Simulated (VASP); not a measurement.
OSZICAR of a VASP run on MoSe$_{2}$ (2H layered):

OSZICAR:
```
       N       E                     dE             d eps       ncg     rms          rms(c)
DAV:   1     0.416441309623E+03    0.41644E+03   -0.27615E+04  1144   0.144E+03
DAV:   2    -0.189086378497E+02   -0.43535E+03   -0.42646E+03  1273   0.358E+02
DAV:   3    -0.414990598681E+02   -0.22590E+02   -0.22408E+02  1250   0.717E+01
DAV:   4    -0.420587907224E+02   -0.55973E+00   -0.55839E+00  1247   0.108E+01
DAV:   5    -0.420717552517E+02   -0.12965E-01   -0.12960E-01  1340   0.146E+00    0.241E+01
DAV:   6    -0.408177008869E+02    0.12541E+01   -0.18421E+01  1096   0.214E+01    0.744E+00
DAV:   7    -0.403465646541E+02    0.47114E+00   -0.11223E+01  1105   0.150E+01    0.661E+00
DAV:   8    -0.399845214402E+02    0.36204E+00   -0.15438E+00  1240   0.640E+00    0.160E+00
DAV:   9    -0.399863941488E+02   -0.18727E-02   -0.16973E-01  1333   0.194E+00    0.938E-01
DAV:  10    -0.399816292956E+02    0.47649E-02   -0.35783E-02  1312   0.103E+00    0.140E-01
DAV:  11    -0.399820175834E+02   -0.38829E-03   -0.10597E-03  1189   0.191E-01    0.542E-02
DAV:  12    -0.399820926769E+02   -0.75093E-04   -0.45221E-04  1273   0.117E-01    0.237E-02
DAV:  13    -0.399821284656E+02   -0.35789E-04   -0.55445E-05  1060   0.357E-02    0.107E-02
DAV:  14    -0.399821327987E+02   -0.43331E-05   -0.14625E-05  1208   0.190E-02    0.317E-03
DAV:  15    -0.399821333832E+02   -0.58450E-06   -0.96762E-07   853   0.501E-03
   1 F= -.39982133E+02 E0= -.39982133E+02  d E =-.399821E+02
```

Which electronic solver shows in the log?

It is blocked Davidson (ALGO = Normal, or the opening steps of other solvers). The INCAR had ALGO = Normal.

Can the final energy be trusted as converged?

The calculation finished and met its thresholds. It stopped with EDIFF = 1E-6, NELM = 100, NSW = 60 and EDIFFG = -0.02 after 1 ionic step (PBE GGA, plane waves, VASP's PBE PAW potentials (set 64)). Without a dispersion term in the relaxation, distances and binding between the weakly bound layers, chains or molecules are unreliable, and so is what depends on them.

The compound is MoSe2 in the 2H layered structure. It was relaxed first, which changed the volume by +16 %. The start is the result of an earlier pass.
